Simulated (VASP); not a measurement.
Magnetocrystalline anisotropy of MnO (rock salt, AFM-II order) from spin-orbit runs on the fixed collinear density, with SAXIS along Cartesian [0 0 1] and [1 0 0].

Consider the following.

```xyz
4
Lattice="4.5165 2.2583 2.2583 2.2583 4.5165 2.2583 2.2583 2.2583 4.5165" Properties=species:S:1:pos:R:3 pbc="T T T"
Mn     0.0000     0.0000     0.0000
Mn     4.5165     4.5165     4.5165
O      2.2583     2.2583     2.2583
O      6.7748     6.7748     6.7748
```

Method: PBE GGA + U (Dudarev) with spin-orbit coupling, VASP's PBE PAW potentials (set 64) (plane waves; VASP). Settings: 520 eV cut-off, 9×9×9 Γ-centred mesh, tetrahedra with Blöchl corrections, potentials Mn_pv O, U − J: Mn 3.90 eV.

Such energies are good to about 0.2 meV per cell.

Is either of the two axes easier, and why?

Neither: the two differ by 0.00 meV per cell, as symmetry demands. The threefold axis along [1 1 1], which the AFM-II order keeps, turns one into the other. This says nothing about the anisotropy between [1 1 1] and the (1 1 1) plane.

The compound is MnO in the rock salt, AFM-II order structure. It was relaxed first, which changed the volume by +5 %.
